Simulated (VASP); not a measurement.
# AsP (R-3m) in VASP: single point with r2SCAN

Aim: the single point of AsP with r2SCAN.

Everything below comes from runs of VASP 6.6.1. Logs are shortened: lines on timing, memory, paths and dates and some standing lists are left out, and cuts for length are marked.

### Step 1. The cell of the first run

It takes space group R-3m (No. 166, trigonal). The conventional cell has a = 3.757 Å, b = 3.757 Å, c = 10.113 Å, α = 90.00°, β = 90.00°, γ = 120.00°. Within 3.6 Å of As (site symmetry -3m) lie 6 P at 2.75 Å. P (site symmetry -3m) has 6 As at 2.75 Å within 3.6 Å.

### Step 2. Single point, r2SCAN

The input, POSCAR:

```
AsP
1.0
    1.8783490000      3.2533910000      0.0000000000
   -1.8783490000      3.2533910000      0.0000000000
    0.0000000000     -2.1689270000      3.3711180000
As P
1 1
Direct
    0.0000000000      0.0000000000      0.0000000000
    0.5000000000      0.5000000000      0.5000000000
```

The input, INCAR.step1:

```
PREC = Accurate
ENCUT = 520
ISMEAR = -1
SIGMA = 0.1174
LREAL = F
LASPH = T
NELM = 60
NBANDS = 12
GGA = PE
ALGO = Normal
EDIFF = 1E-4
LWAVE = T
LCHARG = F
```

The input, INCAR.step2:

```
PREC = Accurate
ENCUT = 520
EDIFF = 1E-7
ISMEAR = -1
SIGMA = 0.1174
LREAL = F
LASPH = T
NELM = 60
ALGO = Normal
ISIF = 2
LWAVE = F
LCHARG = T
METAGGA = R2SCAN
LMIXTAU = T
LELF = T
LVHAR = T
NBANDS = 12
ISTART = 1
```

The input, KPOINTS:

```
Automatic mesh
0
Gamma
  11 11 11
```

Potentials or basis: VASP PAW PBE potentials, release 64 (As, P).

Started as:

```bash
cat potpaw_PBE.64/As/POTCAR potpaw_PBE.64/P/POTCAR > POTCAR
cp INCAR.step1 INCAR
mpirun -np 1 vasp_std > vasp.out
cp INCAR.step2 INCAR
mpirun -np 1 vasp_std > vasp.out
```

OUTCAR:

```text
PREC = Accurate
   ENCUT = 520
   EDIFF = 1E-7
   ISMEAR = -1
   LREAL = F
   LASPH = T
   NELM = 60
   ISIF = 2
   METAGGA = R2SCAN
   ISTART = 1

 ion  position               nearest neighbor table
   1  0.000  0.000  0.000-   2 2.75   2 2.75   2 2.75   2 2.75   2 2.75   2 2.75
   2  0.500  0.500  0.500-   1 2.75   1 2.75   1 2.75   1 2.75   1 2.75   1 2.75

  LATTYP: Found a trigonal (rhomboedric) cell.
 ALAT       =     4.0085775162
 COS(alpha) =     0.5608610095

  Lattice vectors:

 A1 = (   1.8783490000,   1.0844640000,   3.3711180000)
 A2 = (  -1.8783490000,   1.0844640000,   3.3711180000)
 A3 = (   0.0000000000,  -2.1689270000,   3.3711180000)

Analysis of symmetry for initial positions (statically):
=====================================================================
 Subroutine PRICEL returns:
 Original cell was already a primitive cell.

 Routine SETGRP: Setting up the symmetry group for a
 trigonal (rhombohedral) supercell.

 Subroutine GETGRP returns: Found 12 space group operations
 (whereof 12 operations were pure point group operations)
 out of a pool of 12 trial point group operations.

The static configuration has the point symmetry D_3d.

Analysis of symmetry for dynamics (positions and initial velocities):
=====================================================================
 Subroutine PRICEL returns:
 Original cell was already a primitive cell.

 Routine SETGRP: Setting up the symmetry group for a
 trigonal (rhombohedral) supercell.

 Subroutine GETGRP returns: Found 12 space group operations
 (whereof 12 operations were pure point group operations)
 out of a pool of 12 trial point group operations.

The dynamic configuration has the point symmetry D_3d.

 Subroutine INISYM returns: Found 12 space group operations
 (whereof 12 operations are pure point group operations),
 and found     1 'primitive' translations

----------------------------------------------------------------------------------------

                                     Primitive cell

  volume of cell :      41.2018

  direct lattice vectors                    reciprocal lattice vectors
     1.878349000  3.253391000  0.000000000     0.266191214  0.153685800  0.098879150
    -1.878349000  3.253391000  0.000000000    -0.266191214  0.153685800  0.098879150
     0.000000000 -2.168927000  3.371118000     0.000000000  0.000000000  0.296637495

  length of vectors
     3.756693754  3.756693754  4.008575919     0.322884149  0.322884149  0.296637495

  position of ions in fractional coordinates (direct lattice)
     0.000000000  0.000000000  0.000000000
     0.500000000  0.500000000  0.500000000

  ion indices of the primitive-cell ions
   primitive index   ion index
                 1           1
                 2           2

----------------------------------------------------------------------------------------

 KPOINTS: Automatic mesh

Automatic generation of k-mesh.
 Grid dimensions read from file:
 generate k-points for:   11   11   11

 Generating k-lattice:

  Cartesian coordinates                     Fractional coordinates (reciprocal lattice)
     0.024199201  0.013971436  0.008989014     0.090909091 -0.000000000  0.000000000
    -0.024199201  0.013971436  0.008989014    -0.000000000  0.090909091  0.000000000
     0.000000000  0.000000000  0.026967045     0.000000000  0.000000000  0.090909091

  Length of vectors
     0.029353104  0.029353104  0.026967045

  Shift w.r.t. Gamma in fractional coordinates (k-lattice)
     0.000000000  0.000000000  0.000000000

 Subroutine IBZKPT returns following result:
 ===========================================

 Found    146 irreducible k-points:

 Following reciprocal coordinates:
            Coordinates               Weight
  0.000000  0.000000  0.000000      1.000000
  0.090909  0.000000  0.000000      6.000000
  0.181818  0.000000  0.000000      6.000000
  0.272727  0.000000  0.000000      6.000000
  0.363636  0.000000  0.000000      6.000000
  0.454545  0.000000  0.000000      6.000000
[... 16 lines left out ...]
 -0.272727  0.181818 -0.000000     12.000000
 -0.181818  0.181818  0.000000      6.000000
 [... further k-points ...]
   k-points           NKPTS =    146   k-points in BZ     NKDIM =    146   number of bands    NBANDS=     12
   number of dos      NEDOS =    301   number of ions     NIONS =      2
   total plane-waves  NPLWV =  23520
   dimension x,y,z NGX =    28 NGY =   28 NGZ =   30
   dimension x,y,z NGXF=    56 NGYF=   56 NGZF=   60
   ions per type =               1   1
   NGX,Y,Z   is equivalent  to a cutoff of  12.39, 12.39, 12.44 a.u.
   NGXF,Y,Z  is equivalent  to a cutoff of  24.78, 24.78, 24.88 a.u.
 SYSTEM =  unknown system
   PREC   = accura    normal or accurate (medium, high low for compatibility)
   ISTART =      1    job   : 0-new  1-cont  2-samecut
   ICHARG =      0    charge: 1-file 2-atom 10-const
   ISPIN  =      1    spin polarized calculation?
   LNONCOLLINEAR =      F non collinear calculations
   LSORBIT =      F    spin-orbit coupling
   LASPH  =      T    aspherical Exc in radial PAW
   ENCUT  =  520.0 eV  38.22 Ry    6.18 a.u.   6.98  6.98  7.45*2*pi/ulx,y,z
   NELM   =     60;   NELMIN=  2; NELMDL=  0     # of ELM steps
   EDIFF  = 0.1E-06   stopping-criterion for ELM
   LREAL  =      F    real-space projection
   EDIFFG = 0.1E-05   stopping-criterion for IOM
   NSW    =      0    number of steps for IOM
   IBRION =     -1    ionic relax: 0-MD 1-quasi-New 2-CG
   NFREE  =      0    steps in history (QN), initial steepest desc. (CG)
   ISIF   =      2    stress and relaxation
   ISYM   =      2    0-nonsym 1-usesym 2-fastsym
   POTIM  = 0.5000    time-step for ionic-motion
   TEBEG  =    0.0;   TEEND  =   0.0 temperature during run
   PSTRESS=    0.0 pullay stress
   NELECT =      10.0000    total number of electrons
   NUPDOWN=      -1.0000    fix difference up-down
   EMIN   =  10.00;   EMAX   =-10.00  energy-range for DOS
   EFERMI =   0.00;   METHOD = LEGACY
   ISMEAR =    -1;   SIGMA  =   0.12  broadening in eV -4-tet -1-fermi 0-gaus
   EFERMI_NEDOS =   21; number of points for ismear=-14 and -15
   IALGO  =     38    algorithm
   IMIX   =      4    mixing-type and parameters
     AMIX     =   0.40;   BMIX     =  1.00
     AMIX_MAG =   1.60;   BMIX_MAG =  1.00
  volume/ion in A,a.u.               =      20.60       139.02
  Fermi-wavevector in a.u.,A,eV,Ry     =   1.021181  1.929752 14.188296  1.042810
  Thomas-Fermi vector in A             =   2.154791
   LORBIT       =      0    0 simple, 1 ext, 2 COOP (PROOUT), +10 PAW based schemes
   METAGGA = R2SCAN    functional components
   LHFCALC =     F    Hartree Fock is set to
   AEXX    =    0.0000 exact exchange contribution
   IVDW    =     0    specifies the selected vdW correction
   LEPSILON=     F    determine dielectric tensor
   LRPA    =     F    only Hartree local field effects (RPA)
 non-spin polarized calculation
  energy-cutoff  :      520.00
  volume of cell :       41.20
 maximum number of plane-waves:      1121
   NGX = 13   NGY = 13   NGZ = 15

 number of electron       9.9999999 magnetization

 Free energy of the ion-electron system (eV)
  ---------------------------------------------------
  ext. energy  EPLUGINS =         0.00000000
  ---------------------------------------------------
  free energy    TOTEN  =       -22.91985134 eV

  energy without entropy =      -22.87973677  energy(sigma->0) =      -22.89979406

 E-fermi :   5.1984     XC(G=0): -10.5200

 val. band max:        5.1977170229   @ k =  -0.2727   0.0909  -0.0000
 cond. band min:       5.2111922376   @ k =   0.3636   0.0000   0.0909
 fundamental gap:      0.0134752147
 Fermi energy:         5.1983558484

 k-point     1 :       0.0000    0.0000    0.0000
  band No.  band energies     occupation
      1      -9.4360      2.00000
      2       0.1301      2.00000
      3       2.5314      2.00000
      4       3.8336      1.99998
      5       3.8336      1.99998
      6       9.0509      0.00000
      7       9.0509      0.00000
      8       9.6784      0.00000
      9      10.8460      0.00000
     10      12.0246      0.00000
     11      12.0246      0.00000
     12      13.5560      0.00000

 k-point     2 :       0.0909    0.0000    0.0000
  band No.  band energies     occupation
      1      -9.3196      2.00000
      2      -0.3329      2.00000
      3       2.6410      2.00000
      4       3.8253      1.99998
      5       3.9427      1.99995
      6       8.5445      0.00000
      7       8.6436      0.00000
      8       9.1120      0.00000
      9      11.1560      0.00000
     10      11.9337      0.00000
     11      12.2855      0.00000
     12      14.2709      0.00000

 k-point     3 :       0.1818    0.0000    0.0000
  band No.  band energies     occupation
      1      -8.9719      2.00000
      2      -1.4107      2.00000
      3       2.8042      2.00000
      4       3.8243      1.99998
      5       4.2271      1.99949
      6       7.5380      0.00000
      7       7.5711      0.00000
      8       8.2308      0.00000
      9      11.7813      0.00000
     10      12.2132      0.00000
     11      13.0391      0.00000
     12      15.9003      0.00000
[... 286 lines left out ...]
 k-point    23 :      -0.2727    0.1818   -0.0000
  band No.  band energies     occupation
      1      -7.4950      2.00000
      2      -3.7596      2.00000
      3       1.2568      2.00000
      4       3.9109      1.99997
      5       4.4487      1.99663
      6       4.9917      1.70656
      7       6.1272      0.00073
      8      10.1737      0.00000
      9      12.4579      0.00000
     10      13.6850      0.00000
     11      16.6084      0.00000
     12      18.3428      0.00000

 k-point    24 :      -0.1818    0.1818    0.0000
  band No.  band energies     occupation
      1      -8.1983      2.00000
      2      -2.7326      2.00000
      3       1.7111      2.00000
      4       4.3160      1.99891
      5       5.0170      1.64826
      6       5.3037      0.57919
      7       5.5500      0.09526
      8      10.1396      0.00000
      9      11.8813      0.00000
     10      12.6642      0.00000
     11      15.5711      0.00000
     12      16.5615      0.00000

 [... further k-points ...]

------------------------ aborting loop because EDIFF is reached ----------------------------------------

  FORCE on cell =-STRESS in cart. coord.  units (eV):
  Direction    XX          YY          ZZ          XY          YZ          ZX
  --------------------------------------------------------------------------------------
  -------------------------------------------------------------------------------------
  Total       -2.2536783     -2.2536715     -4.3422140      0.0000000     -0.0000004      0.0000000
  in kB      -87.6366991    -87.6364350   -168.8516488      0.0000000     -0.0000167      0.0000000
  external PRESSURE =    -114.7082609 kB  Pullay stress =       0.0000000 kB

 VOLUME and BASIS-vectors are now :
 -----------------------------------------------------------------------------
  energy-cutoff  :      520.00
  volume of cell :       41.20
      direct lattice vectors                 reciprocal lattice vectors
     1.878349000  3.253391000  0.000000000     0.266191214  0.153685800  0.098879150
    -1.878349000  3.253391000  0.000000000    -0.266191214  0.153685800  0.098879150
     0.000000000 -2.168927000  3.371118000     0.000000000  0.000000000  0.296637495

 POSITION                                       TOTAL-FORCE (eV/Angst)
 -----------------------------------------------------------------------------------
      0.00000      0.00000      0.00000         0.000000     -0.000000      0.000000
      0.00000      2.16893      1.68556         0.000000      0.000000      0.000000
 -----------------------------------------------------------------------------------
    total drift:                               -0.000000      0.000000      0.000000

  FREE ENERGIE OF THE ION-ELECTRON SYSTEM (eV)
  ---------------------------------------------------
  free  energy   TOTEN  =       -22.9198513386 eV

  energy  without entropy=      -22.8797367721  energy(sigma->0) =      -22.89979406
```

Run time: 6 min. Hardware: 1 thread of AMD EPYC 7R43 (Zen 3), shared host; peak memory 0.18 GiB.

Results:

| Quantity | Value |
| --- | --- |
| Free energy | -22.9199 eV |
| Pressure | -11.5 GPa |
| Band gap on the k mesh | zero (bands 5 and 6 overlap by 0.87 eV) |

Levels at points of the mesh, in eV from the Fermi level:
```
           k point  band 3  band 4  band 5  band 6  band 7  band 8
(0.00, 0.00, 0.00)   -2.67   -1.36   -1.36    3.85    3.85    4.48
```

Caveat: the cell stands under tension; the PAW data sets were made with another functional, which shifts forces and pressure a little.
